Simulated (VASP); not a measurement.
Method: LDA (Ceperley-Alder, Perdew-Zunger), VASP's LDA PAW potentials (set 64) (plane waves; VASP).

A VASP calculation is set up with these files.

### INCAR
```
SYSTEM = HfS2
PREC = Accurate
ENCUT = 520
EDIFF = 1E-7
NELM = 100
ALGO = Normal
LREAL = .FALSE.
LASPH = .TRUE.
ISMEAR = 0
SIGMA = 0.05
LMAXMIX = 6
LWAVE = .FALSE.
LCHARG = .FALSE.
LORBIT = 11
ICHARG = 11
```

### POSCAR
```
HfS2
1
    1.7782338294    -3.0799911375     0.0000000000
    1.7782338294     3.0799911375     0.0000000000
    0.0000000000    -0.0000000000     5.6906685230
Hf S
1 2
Direct
  0.0000000000   0.0000000000   0.0000000000
  0.3333330000   0.6666670000   0.2533566430
  0.6666670000   0.3333330000   0.7466433570
```

**KPOINTS**
```
k-points along high-symmetry lines
10
Line-mode
Reciprocal
  0.000000   0.000000   0.000000 ! GAMMA
  0.500000   0.000000   0.000000 ! M

  0.500000   0.000000   0.000000 ! M
  0.333333   0.333333   0.000000 ! K

  0.333333   0.333333   0.000000 ! K
  0.000000   0.000000   0.000000 ! GAMMA

  0.000000   0.000000   0.000000 ! GAMMA
  0.000000   0.000000   0.500000 ! A

  0.000000   0.000000   0.500000 ! A
  0.500000   0.000000   0.500000 ! L

  0.500000   0.000000   0.500000 ! L
  0.333333   0.333333   0.500000 ! H

  0.333333   0.333333   0.500000 ! H
  0.000000   0.000000   0.500000 ! A

  0.500000   0.000000   0.500000 ! L
  0.500000   0.000000   0.000000 ! M

  0.333333   0.333333   0.500000 ! H
  0.333333   0.333333   0.000000 ! K
```

POTCAR, in this order: Hf_pv S (LDA.64 set). Program: vasp_std. Read from the step before: CHGCAR.

Output of the run:

OSZICAR:
```
       N       E                     dE             d eps       ncg     rms          rms(c)
DAV:   1     0.888429801693E+02    0.88843E+02   -0.11365E+04  2716   0.131E+03
DAV:   2    -0.192612951589E+02   -0.10810E+03   -0.10594E+03  3645   0.259E+02
DAV:   3    -0.241116428096E+02   -0.48503E+01   -0.47370E+01  3631   0.482E+01
DAV:   4    -0.241810837035E+02   -0.69441E-01   -0.69410E-01  3603   0.644E+00
DAV:   5    -0.241825038470E+02   -0.14201E-02   -0.14200E-02  3754   0.832E-01
DAV:   6    -0.241825507157E+02   -0.46869E-04   -0.46855E-04  3710   0.147E-01
DAV:   7    -0.241825524263E+02   -0.17106E-05   -0.17105E-05  3873   0.234E-02
DAV:   8    -0.241825525016E+02   -0.75288E-07   -0.75286E-07  3461   0.442E-03
   1 F= -.24182553E+02 E0= -.24182553E+02  d E =-.111516E-18
```

**OUTCAR**
```
 val. band max:        4.0057177646   @ k =   0.0556   0.0000   0.0000

 cond. band min:       4.6343630172   @ k =   0.5000   0.0000   0.5000



 k-point     1 :       0.0000    0.0000    0.0000
  band No.  band energies     occupation
      1     -26.6206      2.00000
      2     -26.4910      2.00000
      3     -26.4910      2.00000
      4      -9.5174      2.00000
      5      -7.5182      2.00000
      6      -1.3765      2.00000
      7       0.9674      2.00000
      8       0.9674      2.00000
      9       3.8524      2.00000
     10       3.8525      2.00000
     11       4.0034      2.00000
     12       5.7074      0.00000
     13       5.7074      0.00000
     14       6.2549      0.00000
     15       9.2132      0.00000

 k-point     2 :       0.0556    0.0000    0.0000
  band No.  band energies     occupation
      1     -26.6191      2.00000
      2     -26.4988      2.00000
      3     -26.4927      2.00000
      4      -9.4767      2.00000
      5      -7.5262      2.00000
      6      -1.3263      2.00000
      7       0.9185      2.00000
      8       0.9893      2.00000
      9       3.5628      2.00000
     10       3.7332      2.00000
     11       4.0057      2.00000
     12       5.7437      0.00000
     13       5.8425      0.00000
     14       6.3105      0.00000
     15       8.9607      0.00000

 k-point     3 :       0.1111    0.0000    0.0000
  band No.  band energies     occupation
      1     -26.6147      2.00000
      2     -26.5213      2.00000
      3     -26.4977      2.00000
      4      -9.3577      2.00000
      5      -7.5490      2.00000
      6      -1.1789      2.00000
      7       0.7961      2.00000
      8       1.0503      2.00000
      9       2.8994      2.00000
     10       3.4612      2.00000
     11       3.9695      2.00000
     12       5.7027      0.00000
     13       6.1561      0.00000
     14       6.4945      0.00000
     15       8.8275      0.00000

...
```

The density is held fixed in this step, so its total energy and stress have no physical meaning. Unless said otherwise, spin-orbit coupling is left out, though it shifts the bands of the heavy elements here.

The compound is HfS2 in the 1T layered structure. It was relaxed first, which changed the volume by -7 %.
